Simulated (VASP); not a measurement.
Runs of VASP 6.6.1 on KClO2. Symmetry: Cmcm, No. 63, orthorhombic system. The conventional cell has a = 6.145 Å, b = 6.380 Å, c = 7.375 Å, α = 90.00°, β = 90.00°, γ = 90.00°. K (site symmetry 2/m) is surrounded by 8 O at 2.81 to 3.05 Å. Cl (site symmetry m2m) has 2 O at 1.57 Å as nearest neighbours. O (site symmetry m) is surrounded by 1 Cl at 1.57 Å. 

| task | level | potentials or basis | cell | cutoff (eV) | smearing | other keys | gap on the mesh (eV) | pressure (GPa) | largest force (eV/Å) |
| --- | --- | --- | --- | --- | --- | --- | --- | --- | --- |
| optical spectrum | LAK | VASP PAW PBE potentials, release 64 (K_sv_GW, Cl_GW, O_GW) | as given | 600 | fermi-dirac 0.1 eV | - | 2.84 | (c) | (a) |
| electron localisation function | PBE+TS | VASP PAW PBE potentials, release 64 (K_pv, Cl, O) | volume scaled by 1.25 | 500 | gaussian 0.005 eV | ISMEAR = 0; SIGMA = 0.005; LREAL = Auto | (b) | -9.1 | 2.38 |
| electric field gradients | TPSS+D3 | VASP PAW PBE potentials, release 54 (K_sv, Cl, O) | as given | 520 | tetrahedron | - | 2.58 | 2.5 | 0.89 |
| relaxation of cell and atoms | optPBE-vdW | VASP PAW PBE potentials, release 64 (K_sv, Cl, O_s) | relaxed | 480 | tetrahedron | - | 2.07 | 0.0 | 0.01 |
| single point | PBE | VASP PAW PBE potentials, release 64 (K_sv, Cl, O) | as given | 520 | gaussian 0.1 eV | - | 2.31 | 2.7 | 0.65 |
| single point | PBE | VASP PAW PBE potentials, release 64 (Cl, O, K_sv) | as given | 520 | gaussian 0.1 eV | - | 2.31 | 2.7 | 0.65 |

Alike in all rows: no spin polarisation; k mesh 6 × 6 × 4.

Task: Estimate the missing entries.

Result: (a) 0.84; (b) 1.83; (c) 0.3.

Caveats: the PAW data sets were made with another functional, which shifts forces and pressure a little (some runs); spectra need much finer meshes, so this one isn't converged (some runs); independent-particle spectra lack excitons (some runs).

A k mesh can miss the band edges.

The runs don't all hold the same shells in valence.

Cost: 6 timed runs behind this (inputs of 8 atoms) took 86 s to 37 min of wall time each (median 4.1 min), on one MPI rank of Intel Xeon 6975P-C (Granite Rapids). For example: PBE single point (2 runs), 86 to 91 s each; optPBE-vdW cell relaxation, 37 min. Launch command of the longest: `mpirun -np 1 vasp_std > vasp.out`. Each time covers all that its run computed. The hosts were shared, so the times are rough.
